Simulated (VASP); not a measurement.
The system is AlInSb2.

```xyz
16
Lattice="3.2046 6.4091 3.2046 -3.2046 -3.2046 6.4091 6.4091 -6.4091 0.0000" Properties=species:S:1:pos:R:3 pbc="T T T"
In    3.2046   -3.2046    0.0000
In    6.4091   -3.2046    3.2046
In    0.0000    0.0000    0.0000
In    3.2046    0.0000    3.2046
Al    3.2046   -6.4091    3.2046
Al    0.0000   -3.2046    3.2046
Al    3.2046   -3.2046    6.4091
Al    0.0000    0.0000    6.4091
Sb    4.8068   -1.6023    1.6023
Sb    4.8068   -4.8068    4.8068
Sb    8.0114   -1.6023    4.8068
Sb    1.6023    1.6023    1.6023
Sb    1.6023   -1.6023    4.8068
Sb    4.8068    1.6023    4.8068
Sb    4.8068   -1.6023    8.0114
Sb    1.6023    1.6023    8.0114
```

The cell comes from a database or a generator and needn't be the stable form of this composition.

```yaml
Program: VASP 6.6.1
Task: relaxation of cell and atoms
Functional: LDA
Potentials_or_basis: VASP PAW LDA potentials, release 64 (In_d, Al, Sb)
Cutoff: 300 eV
k_mesh: 3 × 3 × 2
Occupations: gaussian, width 0.02 eV
Spin: no spin polarisation
```

At the start: pressure -2.5 GPa; volume 32.91 Å³/atom.

Where does the relaxation end?

Over 17 steps the energy falls by 42.3 meV/atom and the volume is 30.89 Å³/atom (-6.1 %); space group Cm (No. 8, to 0.05 Å).

Step by step:
| step | energy change (eV) | largest force (eV/Å) | pressure (GPa) | volume (Å³) |
| --- | --- | --- | --- | --- |
| 1 | 0.0000 | 0.8509 | -2.52 | 526.54 |
| 2 | -0.4431 | 0.7072 | 0.92 | 488.10 |
| 3 | -0.4433 | 0.7095 | 0.85 | 488.64 |
| 4 | -0.6059 | 0.3160 | 0.46 | 490.72 |
| 5 | -0.6501 | 0.3012 | 0.19 | 492.54 |
| 6 | -0.6666 | 0.1266 | -0.16 | 495.68 |
| 7 | -0.6674 | 0.1092 | -0.25 | 496.51 |
| 8 | -0.6733 | 0.0542 | 0.04 | 493.61 |
| 9 | -0.6733 | 0.0525 | 0.03 | 493.81 |
| 10 | -0.6742 | 0.0355 | 0.01 | 493.93 |
| 11 | -0.6749 | 0.0458 | -0.02 | 494.14 |
| 12 | -0.6756 | 0.0274 | 0.01 | 493.79 |
| 13 | -0.6757 | 0.0311 | 0.03 | 493.62 |
| 14 | -0.6762 | 0.0236 | 0.02 | 493.79 |
| 15 | -0.6763 | 0.0220 | 0.01 | 493.93 |
| 16 | -0.6765 | 0.0106 | -0.01 | 494.06 |
| 17 | -0.6765 | 0.0058 | -0.02 | 494.18 |

Final structure:
```yaml
crystal:
  lattice:
    - [3.12637, 6.28755, 3.11791]
    - [-3.13526, -3.13626, 6.22967]
    - [6.31877, -6.32061, 0.00009]
  atoms:
    - { symbol: In, position: [0.99662, 0.99585, 0.49904] }
    - { symbol: In, position: [0.50351, 0.25468, 0.87582] }
    - { symbol: In, position: [0.99662, 0.99585, 0.99904] }
    - { symbol: In, position: [0.50351, 0.25468, 0.37582] }
    - { symbol: Al, position: [0.00288, 0.50314, 0.75078] }
    - { symbol: Al, position: [0.00288, 0.50314, 0.25078] }
    - { symbol: Al, position: [0.49614, 0.74489, 0.62405] }
    - { symbol: Al, position: [0.49614, 0.74489, 0.12405] }
    - { symbol: Sb, position: [0.38105, 0.05231, 0.59525] }
    - { symbol: Sb, position: [0.36932, 0.57405, 0.84241] }
    - { symbol: Sb, position: [0.88896, 0.32713, 0.97235] }
    - { symbol: Sb, position: [0.38105, 0.05231, 0.09525] }
    - { symbol: Sb, position: [0.36932, 0.57405, 0.34241] }
    - { symbol: Sb, position: [0.88896, 0.32713, 0.47235] }
    - { symbol: Sb, position: [0.86153, 0.79796, 0.71531] }
    - { symbol: Sb, position: [0.86153, 0.79796, 0.21531] }
```

The LDA cell relaxation behind this (16 atoms in its input) took 4.6 min (wall time) on 8 MPI ranks of Intel Xeon Platinum 8488C (Sapphire Rapids). Launch command: `mpirun -np 8 vasp_std > vasp.out`. The host was shared, so the time is rough.
